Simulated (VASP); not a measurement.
A convergence study with VASP on WS2 (2H layered): one setting is varied, all else stays as given below, so the limit is that of these other settings. ε∞ is the independent-particle value.

```yaml
crystal:
  lattice:
    - [1.57500, -2.72798, 0.00000]
    - [1.57500, 2.72798, 0.00000]
    - [0.00000, 0.00000, 12.32000]
  atoms:
    - { symbol: W, position: [0.33333, 0.66667, 0.25000] }
    - { symbol: W, position: [0.66667, 0.33333, 0.75000] }
    - { symbol: S, position: [0.33333, 0.66667, 0.87800] }
    - { symbol: S, position: [0.66667, 0.33333, 0.37800] }
    - { symbol: S, position: [0.66667, 0.33333, 0.12200] }
    - { symbol: S, position: [0.33333, 0.66667, 0.62200] }
```

These are PBE GGA, VASP's PBE PAW potentials (set 64) (plane waves; VASP) values and carry that method's errors. The tightest run used: 550 eV cut-off, 7×7×2 Γ-centred mesh, Gaussian smearing of 0.050 eV, potentials W_sv S.

**Question.** The settings run are NBANDS = 27; NBANDS = 28; NBANDS = 30; NBANDS = 34; NBANDS = 42; NBANDS = 58; NBANDS = 90; NBANDS = 154. From which on does the mean ε∞ stay within 0.3  of the tightest run?

**Answer.** From NBANDS = 58 on: it is off by 0.06 there and by no more than 0.3 in any finer run, while NBANDS = 42 is off by 0.40.
```tsv
setting	mean ε∞	bands	difference judged ()
NBANDS = 27	3.64	27	8.97
NBANDS = 28	5.83	28	6.78
NBANDS = 30	8.08	30	4.53
NBANDS = 34	10.72	34	1.89
NBANDS = 42	12.21	42	0.40
NBANDS = 58	12.55	58	0.06
NBANDS = 90	12.59	90	0.02
NBANDS = 154	12.61	154	0.00
```

The compound is WS2 in the 2H layered structure. The cell was not relaxed at this level.
